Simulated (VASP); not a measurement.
```
B31CN32
1.0
    7.24888     0.00000     0.00000
    0.00000     7.24888     0.00000
    0.00000     0.00000     7.24888
B N C
31 32 1
Direct
  0.50000   0.00000   0.00000
  0.75000   0.25000   0.00000
  0.75000   0.00000   0.25000
  0.00000   0.00000   0.00000
  0.25000   0.25000   0.00000
  0.50000   0.50000   0.00000
  0.75000   0.75000   0.00000
  0.25000   0.00000   0.25000
  0.49320   0.25546   0.24798
  0.74927   0.50565   0.25197
  0.50000   0.00000   0.50000
  0.75037   0.24647   0.49348
  0.75000   0.00000   0.75000
  0.00000   0.50000   0.00000
  0.25000   0.75000   0.00000
  0.00000   0.25000   0.25000
  0.24346   0.50643   0.25620
  0.50421   0.74844   0.25292
  0.00000   0.00000   0.50000
  0.24954   0.24488   0.50058
  0.75231   0.74529   0.50365
  0.25000   0.00000   0.75000
  0.50188   0.24644   0.75384
  0.75647   0.50376   0.74774
  0.00000   0.75000   0.25000
  0.00000   0.50000   0.50000
  0.25602   0.74475   0.49990
  0.00000   0.25000   0.75000
  0.24746   0.50182   0.74604
  0.49861   0.75335   0.74784
  0.00000   0.75000   0.75000
  0.62500   0.12500   0.12500
  0.87500   0.37500   0.12500
  0.87500   0.12500   0.37500
  0.12500   0.12500   0.12500
  0.37788   0.38127   0.12641
  0.62220   0.62562   0.13140
  0.87500   0.87500   0.12500
  0.37230   0.12001   0.38157
  0.63091   0.37362   0.37456
  0.87140   0.62744   0.37402
  0.62945   0.12691   0.63188
  0.87764   0.37218   0.62873
  0.87500   0.12500   0.87500
  0.12500   0.62500   0.12500
  0.37500   0.87500   0.12500
  0.12130   0.37906   0.37266
  0.38021   0.62779   0.37050
  0.62209   0.86941   0.37731
  0.12500   0.12500   0.62500
  0.37059   0.37376   0.62711
  0.61875   0.62442   0.61966
  0.87500   0.87500   0.62500
  0.37500   0.12500   0.87500
  0.61906   0.37869   0.87411
  0.87500   0.62500   0.87500
  0.12500   0.87500   0.37500
  0.13065   0.61874   0.62587
  0.37817   0.88040   0.61820
  0.12500   0.37500   0.87500
  0.37523   0.62665   0.87114
  0.62500   0.87500   0.87500
  0.12500   0.87500   0.87500
  0.49426   0.50121   0.50314
```
Cell charge +1.

Calculation: PBE GGA, VASP's PBE PAW potentials (set 64) (plane waves; VASP). Run with PREC = Normal, LREAL = Auto, ISYM = 0, NELECT = 256.0, EDIFF = 1E-5, 400 eV cut-off, 1×1×1 Γ-centred mesh, Gaussian smearing of 0.050 eV, potentials B N C.

At this cut-off the stress carries a Pulay error, which pulls relaxed volumes low. The cell is charged, with a uniform compensating background. The supercell is sampled at Γ alone, which is coarse: total energies, pressure and levels can be off, energies of defects by several tenths of an eV.

Task: The ions are relaxed. What does this cell relax into?

Result: 
```
B31CN32
1.0
    7.24888     0.00000     0.00000
    0.00000     7.24888     0.00000
    0.00000     0.00000     7.24888
B N C
31 32 1
Direct
  0.49991   0.00022   0.00016
  0.75014   0.24993   0.00063
  0.75015   0.00063   0.24996
  0.99995   0.00028   0.00016
  0.24966   0.24995   0.99967
  0.49990   0.50022   0.00019
  0.75016   0.75041   0.99974
  0.24967   0.99974   0.24994
  0.49709   0.24948   0.24949
  0.75061   0.50294   0.24946
  0.49994   0.00017   0.50019
  0.75062   0.24943   0.50297
  0.75020   0.99969   0.75039
  0.99986   0.50010   0.00016
  0.24971   0.75039   0.00060
  0.99945   0.24991   0.24995
  0.24920   0.49736   0.24947
  0.50273   0.75085   0.24947
  0.99995   0.00015   0.50019
  0.24922   0.24948   0.49737
  0.75058   0.75079   0.49732
  0.24972   0.00060   0.75036
  0.50272   0.24946   0.75086
  0.75060   0.49736   0.75084
  0.00036   0.75035   0.24988
  0.99990   0.50013   0.50013
  0.24928   0.75079   0.50291
  0.00037   0.24989   0.75040
  0.24925   0.50295   0.75085
  0.49714   0.75082   0.75087
  0.99951   0.75034   0.75040
  0.62472   0.12620   0.12618
  0.87388   0.37531   0.12621
  0.87390   0.12612   0.37536
  0.12487   0.12515   0.12510
  0.37478   0.37506   0.12503
  0.62504   0.62533   0.12507
  0.87493   0.87527   0.12513
  0.37479   0.12504   0.37506
  0.62015   0.37989   0.37989
  0.87501   0.62529   0.37497
  0.62506   0.12503   0.62533
  0.87500   0.37497   0.62532
  0.87494   0.12512   0.87519
  0.12588   0.62497   0.12614
  0.37512   0.87416   0.12616
  0.12481   0.37501   0.37502
  0.37965   0.62042   0.37988
  0.62509   0.87525   0.37500
  0.12595   0.12612   0.62498
  0.37967   0.37986   0.62048
  0.62018   0.62040   0.62046
  0.87394   0.87412   0.62497
  0.37514   0.12619   0.87414
  0.62507   0.37500   0.87529
  0.87392   0.62496   0.87418
  0.12594   0.87412   0.37535
  0.12486   0.62526   0.62531
  0.37482   0.87525   0.62531
  0.12587   0.37532   0.87412
  0.37481   0.62532   0.87527
  0.62477   0.87420   0.87417
  0.12493   0.87522   0.87519
  0.49988   0.50015   0.50018
```
Cell charge +1.

Task: How much energy does the relaxation gain?

Result: The energy (σ→0) changes by -26.7 meV/atom, in 12 ionic steps.

```json
[
 {"step": "1", "E(σ→0) (eV)": "-562.0319", "max force (eV/Å)": "3.735", "pressure (GPa)": "-10.42", "volume (Å³)": "380.90"},
 {"step": "2", "E(σ→0) (eV)": "-561.4565", "max force (eV/Å)": "4.037", "pressure (GPa)": "-9.61", "volume (Å³)": "380.90"},
 {"step": "3", "E(σ→0) (eV)": "-563.5547", "max force (eV/Å)": "0.895", "pressure (GPa)": "-11.32", "volume (Å³)": "380.90"},
 {"step": "4", "E(σ→0) (eV)": "-563.6062", "max force (eV/Å)": "0.808", "pressure (GPa)": "-11.20", "volume (Å³)": "380.90"},
 {"step": "5", "E(σ→0) (eV)": "-563.7023", "max force (eV/Å)": "0.326", "pressure (GPa)": "-11.31", "volume (Å³)": "380.90"},
 {"step": "6", "E(σ→0) (eV)": "-563.7303", "max force (eV/Å)": "0.228", "pressure (GPa)": "-11.28", "volume (Å³)": "380.90"},
 {"step": "7", "E(σ→0) (eV)": "-563.7331", "max force (eV/Å)": "0.166", "pressure (GPa)": "-11.29", "volume (Å³)": "380.90"},
 {"step": "8", "E(σ→0) (eV)": "-563.7392", "max force (eV/Å)": "0.107", "pressure (GPa)": "-11.28", "volume (Å³)": "380.90"},
 {"step": "9", "E(σ→0) (eV)": "-563.7397", "max force (eV/Å)": "0.090", "pressure (GPa)": "-11.28", "volume (Å³)": "380.90"},
 {"step": "10", "E(σ→0) (eV)": "-563.7418", "max force (eV/Å)": "0.036", "pressure (GPa)": "-11.27", "volume (Å³)": "380.90"},
 {"step": "11", "E(σ→0) (eV)": "-563.7418", "max force (eV/Å)": "0.038", "pressure (GPa)": "-11.27", "volume (Å³)": "380.90"},
 {"step": "12", "E(σ→0) (eV)": "-563.7423", "max force (eV/Å)": "0.025", "pressure (GPa)": "-11.27", "volume (Å³)": "380.90"}
]
```

The cell is a supercell with a defect, built from BN (zinc blende): C_B, charge +1. The run is not spin-polarised, so no state with unpaired spins was tried.
